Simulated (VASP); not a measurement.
Wanted: the native input for a VASP 6.6.1 run.

```yaml
Task: single point
Functional: PBE
Potentials_or_basis: VASP PAW PBE potentials, release 64 (Ga_d, Se, Zr_sv)
Cutoff: 520 eV
k_mesh: 4 × 4 × 1
Occupations: methfessel-paxton, width 0.15 eV
Spin: no spin polarisation
Dipole_correction: no
Further_INCAR_settings: ALGO = Normal; EDIFF = 1e-07; NBANDS = 40
```

The structure of ZrGaSe lies in POSCAR:

```
ZrGaSe
1.0
    3.5782420000      0.0000000000      0.0000000000
    0.0161640000      3.5733640000      0.0000000000
    0.0000000000      0.0000000000     23.4084758200
Ga Se Zr
2 2 2
Direct
    0.9341407126      0.9960076835      0.6428821387
    0.4990437690      0.5300436787      0.6273549424
    0.4734426064      0.9422656074      0.5034830158
    0.9967576072      0.5191206381      0.4057601645
    0.5134236117      0.0828426659      0.3593548365
    0.9891901851      0.4388229131      0.5481078776
```

The cell was built by a generator and needn't be a form met in nature.

These files were run (other wordings do the same):

INCAR

```
SYSTEM = ZrGaSe
  PREC = Accurate
  ENCUT = 520
  EDIFF = 1E-7
  ISMEAR = 1
  SIGMA = 0.15
  LREAL = .FALSE.
  LASPH = .TRUE.
  NELM = 100
  ALGO = Normal
  ISIF = 2
  LWAVE = .FALSE.
  LCHARG = .FALSE.
  GGA = PE
  NBANDS = 40
```

KPOINTS

```
Automatic mesh
0
G
  4 4 1
  0 0 0
```

Potentials or basis: VASP PAW PBE potentials, release 64 (Ga_d, Se, Zr_sv).

The run is started by

```sh
$ cat potpaw_PBE.64/Ga_d/POTCAR potpaw_PBE.64/Se/POTCAR potpaw_PBE.64/Zr_sv/POTCAR > POTCAR
$ mpirun -np 1 vasp_std > vasp.out
```

Results of the run:

```json
{
 "Largest force": "2.674 eV/Å",
 "Band gap on the k mesh": "none (metal or under the smearing width)"
}
```

Caveat: the k mesh is coarse (spacing up to 0.44 Å⁻¹), so the values aren't converged.

It took 3.4 min on 1 thread of Intel(R) Xeon(R) Platinum 8488C (Sapphire Rapids), with other jobs on the host, peak memory 0.4 GiB.
